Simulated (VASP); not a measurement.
Here is the system:

```
NiSi
1.0
    5.21918     0.00000     0.00000
    0.00000     3.37145     0.00000
    0.00000     0.00000     5.65388
Si Ni
4 4
Cartesian
  4.28541   2.52859   3.29237
  0.93376   0.84286   2.36151
  3.54335   0.84286   0.46543
  1.67583   2.52859   5.18846
  2.65108   0.84286   3.89281
  2.56810   2.52859   1.76107
  5.17768   2.52859   1.06587
  0.04149   0.84286   4.58801
```

Level of theory: LDA (Ceperley-Alder, Perdew-Zunger), VASP's LDA PAW potentials (set 64) (plane waves; VASP). Settings: 210 eV cut-off, 4×4×4 Γ-centred mesh shifted by (0.5, 0.5, 0.5), first-order Methfessel-Paxton smearing of 0.14 eV, potentials Si Ni.

At this cut-off the stress carries a Pulay error, which pulls relaxed volumes low.  Energy and stress use the plane-wave basis of the starting cell.

Q: The ions, cell shape and volume are relaxed. What does this cell relax into?

A: 
```
NiSi
1.0
    4.98291     0.00000     0.00000
    0.00000     3.23502     0.00000
    0.00000     0.00000     5.34880
Si Ni
4 4
Cartesian
  4.09531   2.42627   3.14061
  0.88761   0.80876   2.20819
  3.37906   0.80876   0.46621
  1.60385   2.42627   4.88259
  2.54656   0.80876   3.66519
  2.43635   2.42627   1.68361
  4.92780   2.42627   0.99079
  0.05511   0.80876   4.35801
```
Space group Pnma (62), at a tolerance of 0.03 Å.

Q: How do energy and volume change from the first to the last step?

A: The energy (σ→0) changes by -255.6 meV/atom and the volume by -13.3 %, in 15 ionic steps. Much of both changes is an artefact of the low cut-off: with the plane-wave set held fixed, shrinking the cell raises the effective cut-off, which lowers the energy by itself (Pulay stress). So the final cell is too small even for LDA, and the energy drop is too large.

```tsv
step	E(σ→0) (eV)	max force (eV/Å)	pressure (GPa)	volume (Å³)
1	-53.7370	0.273	-46.83	99.49
2	-33.8679	3.022	316.85	55.79
3	-55.7272	0.219	-6.01	87.86
4	-55.7527	0.264	-1.50	86.80
5	-55.7544	0.278	-0.12	86.46
6	-55.7538	0.289	0.95	86.21
7	-55.7704	0.139	0.98	86.12
8	-55.7753	0.139	1.05	86.04
9	-55.7755	0.032	-2.87	86.90
10	-55.7791	0.081	-0.85	86.47
11	-55.7814	0.058	0.26	86.17
12	-55.7815	0.037	0.10	86.24
13	-55.7815	0.035	0.04	86.24
14	-55.7819	0.019	-0.04	86.23
15	-55.7820	0.009	0.00	86.22
```

The structure comes from a computed database's SiNi entry. This run relaxes it. Symmetry was kept, so distortions that lower it aren't found. The k-mesh is coarse (spacing up to 0.49 per Å, 2π included), so the numbers may not be converged in it. The run is one of a series of settings (EDIFFG = -0.01, ENCUT = 210, GGA removed, IBRION = 2, ISIF = 3, ISMEAR = 1, NSW = 50, SIGMA = 0.136, KPOINTS 4×4×4 Γ-centred mesh shifted by (0.5, 0.5, 0.5), POTCAR Si Ni (LDA.64 set) against the base run), some of them coarse on purpose. The run is not spin-polarised, so no magnetic state was tried.
